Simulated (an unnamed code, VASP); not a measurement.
# Pd (ladder Pd chain): VASP beside the unnamed code, part 2 of 2

One calculation is typed for both programs; each brings its own data sets. How far apart do they land? Of the first pair: The structure shown is the start of the unnamed-code relaxation below; VASP solves that cell, so the two are compared at the walk's first step.

VASP 6.6.1 and the unnamed code.

So far: The structure; the unnamed code: relaxation, PBE; VASP: single point, PBE, start cell, pair 1.

**3. VASP: single point, PBE, start cell, pair 1 (continued)**

Level of this step: PBE, spin-polarised from a ferromagnetic start; plane waves and PAW (Pd) (VASP).

Numbers of over 12 decimals in the logs are rounded to 6 here.

Parts of OUTCAR (step 3):

```text
ion  position               nearest neighbor table
   1  0.371  0.500  0.000-   2 2.69   2 2.69
   2  0.629  0.500  0.500-   1 2.69   1 2.69

  LATTYP: Found a simple orthorhombic cell.
 ALAT       =     2.7202300000
 B/A-ratio  =     2.7571198024
 C/A-ratio  =     3.3085437628

 Subroutine GETGRP returns: Found  8 space group operations
 (whereof  4 operations were pure point group operations)

The static configuration has the point symmetry C_2v.
 The point group associated with its full space group is D_2h.

 Found     16 irreducible k-points:

   k-points           NKPTS =     16   k-points in BZ     NKDIM =     16   number of bands    NBANDS=     18

   dimension x,y,z NGX =    60 NGY =   50 NGZ =   18
   dimension x,y,z NGXF=   120 NGYF=  100 NGZF=   36

   ENCUT  =  400.0 eV  29.40 Ry    5.42 a.u.  14.68 12.23  4.44*2*pi/ulx,y,z

   NELECT =      20.0000    total number of electrons

 k-points in reciprocal lattice and weights: Automatic mesh
   0.00000000  0.00000000  0.00000000       0.033
   0.00000000  0.00000000  0.03333333       0.067
   0.00000000  0.00000000  0.06666667       0.067
   0.00000000  0.00000000  0.10000000       0.067
   0.00000000  0.00000000  0.13333333       0.067
   0.00000000  0.00000000  0.16666667       0.067
   0.00000000  0.00000000  0.20000000       0.067
   0.00000000  0.00000000  0.23333333       0.067
   0.00000000  0.00000000  0.26666667       0.067
[...]
0.00000000  0.00000000  0.46666667       0.067
   0.00000000  0.00000000  0.50000000       0.033

 average (electrostatic) potential at core
       1 -81.9246       2 -81.9246

 E-fermi :  -2.7515

 spin component 1
 k-point     1 :       0.0000    0.0000    0.0000
  band No.  band energies     occupation
    ...
      6      -3.7642      1.00000
      7      -3.4206      1.00000
      8      -3.3258      0.99999
      9      -3.1014      0.99909
     10      -2.8434      0.86256
     11      -2.5764      0.02922
     12      -1.8326      0.00000
     13       0.1537      0.00000
     14       0.2816      0.00000
     15       2.5553      0.00000
    ...

 k-point     2 :       0.0000    0.0000    0.0333
  band No.  band energies     occupation
    ...
      6      -3.7542      1.00000
      7      -3.4092      1.00000
      8      -3.3476      0.99999
      9      -3.1014      0.99909
     10      -2.8759      0.92329
     11      -2.6126      0.05847
     12      -1.8005      0.00000
     13       0.2036      0.00000
     14       0.3264      0.00000
     15       2.5781      0.00000
    ...

 k-point     3 :       0.0000    0.0000    0.0667
  band No.  band energies     occupation
    ...
      6      -3.7243      1.00000
      7      -3.4115      1.00000
      8      -3.3813      1.00000
      9      -3.1011      0.99908
     10      -2.9672      0.98680
     11      -2.7107      0.30629
     12      -1.7077      0.00000
     13       0.3446      0.00000
     14       0.4556      0.00000
     15       2.6465      0.00000
    ...

 k-point     4 :       0.0000    0.0000    0.1000
  band No.  band energies     occupation
    ...
      7      -3.5130      1.00000
      8      -3.3466      0.99999
      9      -3.1016      0.99909
     10      -3.1002      0.99906
     11      -2.8445      0.86531
     12      -1.5624      0.00000
     13       0.5575      0.00000
     14       0.6567      0.00000
     15       2.7600      0.00000
     16       3.0373      0.00000
    ...

 k-point     5 :       0.0000    0.0000    0.1333
  band No.  band energies     occupation
    ...
      7      -3.6088      1.00000
      8      -3.3107      0.99999
      9      -3.2599      0.99996
     10      -3.0990      0.99904
     11      -2.9833      0.99040
     12      -1.3736      0.00000
     13       0.8233      0.00000
     14       0.9159      0.00000
     15       2.9178      0.00000
     16       3.2272      0.00000
    ...

 k-point     6 :       0.0000    0.0000    0.1667
  band No.  band energies     occupation
    ...
      7      -3.5296      1.00000
      8      -3.4228      1.00000
      9      -3.2756      0.99997
     10      -3.0986      0.99903
     11      -3.0956      0.99897
     12      -1.1477      0.00000
     13       1.1287      0.00000
     14       1.2222      0.00000
     15       3.1194      0.00000
     16       3.4622      0.00000
    ...

  Total       -1.6161872     -0.2752253     -3.4741453      0.0000000      0.0000000      0.0000000
  in kB      -14.1023943     -2.4015387    -30.3144131      0.0000000      0.0000000      0.0000000
  external PRESSURE =     -15.6061154 kB  Pullay stress =       0.0000000 kB

  energy-cutoff  :      400.00
  volume of cell :      183.62
      direct lattice vectors                 reciprocal lattice vectors
     9.000000000  0.000000000  0.000000000     0.111111111  0.000000000  0.000000000
     0.000000000  7.500000000  0.000000000     0.000000000  0.133333333  0.000000000
     0.000000000  0.000000000  2.720230000     0.000000000  0.000000000  0.367615974

 POSITION                                       TOTAL-FORCE (eV/Angst)
 -----------------------------------------------------------------------------------
      3.33796      3.75000      0.00000         0.566876      0.000000      0.000000
      5.66204      3.75000      1.36011        -0.566876      0.000000      0.000000
 -----------------------------------------------------------------------------------
    total drift:                                0.000000      0.000000     -0.000000

  FREE ENERGIE OF THE ION-ELECTRON SYSTEM (eV)
  ---------------------------------------------------
  free  energy   TOTEN  =        -6.8964882557 eV

  energy  without entropy=       -6.8483078599  energy(sigma->0) =       -6.87239806

 total charge
# of ion       s       p       d       tot
------------------------------------------
    1        0.395   0.156   8.580   9.131
    2        0.395   0.156   8.580   9.131
--------------------------------------------------
tot          0.789   0.312  17.160  18.261

 magnetization (x)
# of ion       s       p       d       tot
------------------------------------------
    1        0.013   0.001   0.361   0.375
    2        0.013   0.001   0.361   0.375
--------------------------------------------------
tot          0.026   0.002   0.722   0.749

[... 6 further parts left out ...]
```

**4. Differences**

Known differences besides the potentials themselves: VASP starts from the moments at which the unnamed code ended; the data sets hold 36 valence electrons in the unnamed code (on its default PAW (the set named soft_2) files) and 20 in VASP; the cutoff is 420 eV in the unnamed code and 400 eV in VASP. Total energies have different zeros and are not compared.

Forces (eV/Å; atoms numbered as in POSCAR):

| atom | unnamed code x, y, z | VASP x, y, z |
| --- | --- | --- |
| Pd1 | 0.562, 0.000, 0.000 | 0.567, 0.000, 0.000 |
| Pd2 | -0.562, 0.000, 0.000 | -0.567, 0.000, 0.000 |

The forces differ by 2.6 meV/Å r.m.s., which is 0.8 % of the r.m.s. force of 0.327 eV/Å (both taken over all components). Moments aren't recorded for both runs of this pair, so they may hold unlike magnetic states.

**5. The unnamed code: relaxation, PBE**

This run makes the geometry at which the two programs are then compared. The cell compared in this pair holds 171.95 Å³, against 183.62 Å³ for the pair before.

The structure compared here is the end of the unnamed-code relaxation.

This is the run of step 2 again, met here at its other cell.

**6. VASP: single point, PBE, cell relaxed in part, pair 2**

The same cell, functional, mesh and smearing now go to VASP, with its own data sets.

File INCAR:

```
SYSTEM = Pd
PREC = Accurate
ENCUT = 500
EDIFF = 1E-06
NELM = 200
ISMEAR = -1
SIGMA = 0.05
LREAL = .FALSE.
ALGO = Normal
GGA = PE
NBANDS = 18
ISPIN = 2
MAGMOM = 0.14 0.14
LASPH = .TRUE.
LMAXMIX = 4
LORBIT = 11
LWAVE = .FALSE.
LCHARG = .FALSE.
ISIF = 2
GGA_COMPAT = .FALSE.
```

File POSCAR:

```
Pd
1.0
    9.0000000000      0.0000000000      0.0000000000
    0.0000000000      7.5000000000      0.0000000000
    0.0000000000      0.0000000000      2.5473533034
Pd
2
Direct
    0.3718940494      0.5000000000      0.0000000000
    0.6281059506      0.5000000000      0.5000000000
```

File KPOINTS:

```
Automatic mesh
0
Gamma
1 1 30
0 0 0
```

Potentials, in the order of the species: Pd (PBE family, release 64).

Started as:

```
$ mpirun -np 1 vasp_std
```

Output:

```text
[... set-up lines as in an earlier step ...]
 entering main loop
       N       E                     dE             d eps       ncg     rms          rms(c)
DAV:   1     0.104985564745E+03    0.10499E+03   -0.70196E+03  1152   0.801E+02
DAV:   2    -0.254246687600E+01   -0.10753E+03   -0.97435E+02  1400   0.164E+02
DAV:   3    -0.742154219018E+01   -0.48791E+01   -0.46876E+01  1300   0.377E+01
DAV:   4    -0.746926873902E+01   -0.47727E-01   -0.47668E-01  1428   0.401E+00
[...]
DAV:  21    -0.702850264929E+01   -0.26857E-05   -0.12464E-05  1198   0.285E-02    0.643E-03
DAV:  22    -0.702850578212E+01   -0.31328E-05   -0.13835E-05  1180   0.265E-02    0.167E-03
DAV:  23    -0.702850594466E+01   -0.16254E-06   -0.69859E-07  1008   0.604E-03
   1 F= -.70285059E+01 E0= -.70092337E+01  d E =-.385444E-01  mag=     0.4135
```

From OUTCAR (step 6):

```text
  Total       -0.2006566     -0.1672396     -0.0640162      0.0000000      0.0000000      0.0000000
  in kB       -1.8696959     -1.5583204     -0.5964962      0.0000000      0.0000000      0.0000000
  external PRESSURE =      -1.3415042 kB  Pullay stress =       0.0000000 kB

 POSITION                                       TOTAL-FORCE (eV/Angst)
 -----------------------------------------------------------------------------------
      3.34705      3.75000      0.00000         0.003607      0.000000      0.000000
      5.65295      3.75000      1.27368        -0.003607      0.000000      0.000000
 -----------------------------------------------------------------------------------
    total drift:                                0.000000     -0.000000      0.000000

  FREE ENERGIE OF THE ION-ELECTRON SYSTEM (eV)
  ---------------------------------------------------
  free  energy   TOTEN  =        -7.0285059447 eV

  energy  without entropy=       -6.9899615312  energy(sigma->0) =       -7.00923374

 magnetization (x)
# of ion       s       p       d       tot
------------------------------------------
    1        0.008   0.001   0.188   0.198
    2        0.008   0.001   0.188   0.198
--------------------------------------------------
tot          0.017   0.002   0.377   0.396

[... 1 part as in an earlier step ...]

[... 2 further parts left out ...]
[key lines of the parts left out:]
E-fermi :  -2.5732
```

**7. Side by side**

What differs besides the data sets and the points named for the pairs above, as far as they apply: the data sets hold 36 valence electrons in the unnamed code (on its default PAW (the set named soft_2) files) and 20 in VASP; the cutoff is 420 eV in the unnamed code and 500 eV in VASP; the unnamed code's pressure holds a Pulay correction, VASP's none; site moments are counted in spheres of each program's own size. Total energies have different zeros and are not compared.

The two programs side by side:

| quantity | unnamed code | VASP | difference |
| --- | --- | --- | --- |
| pressure (GPa) | -0.10 | -0.13 | +0.04 |
| total moment (μB) | 0.32 | 0.41 | -0.09 |
| moment on Pd1 (μB) | 0.14 | 0.20 | -0.05 |
| moment on Pd2 (μB) | 0.14 | 0.20 | -0.05 |

The largest component of a force difference here is 6 meV/Å.

**8. What came out**

```yaml
r_m_s_force_difference_single_point_pbe_start_cell_pair_1: 0.81 % of the r.m.s. force
difference_in_total_moment_single_point_pbe_cell_relaxed_in_part_pair_2: -0.093 μB
```

**Reading.** The r.m.s. force difference is 0.81 % of the r.m.s. force (single point, PBE, start cell, pair 1), within the 3 % picked in this series as the mark of a large difference. The data sets hold unlike numbers of valence electrons (36 in the unnamed code and 20 in VASP), so part of the differences may come from the potentials. Such differences can come from data sets, numerical settings and the points named under the comparisons, not from the functional's error against experiment.

[Lines on the potential files, build, host, timing and source positions are cut from VASP's logs without a mark.]

[Logs are printed without paths, hosts, clocks, repeated set-up lines and the standing remarks that a program may print on its own settings, such as how far it seeks lower states.]

[Hosts, paths, dates, database ids (printed as entryN), source tags and the programs' standing remarks are cut or masked in the printed files.]

[VASP runs that did not converge can be left out without a line of their own.]
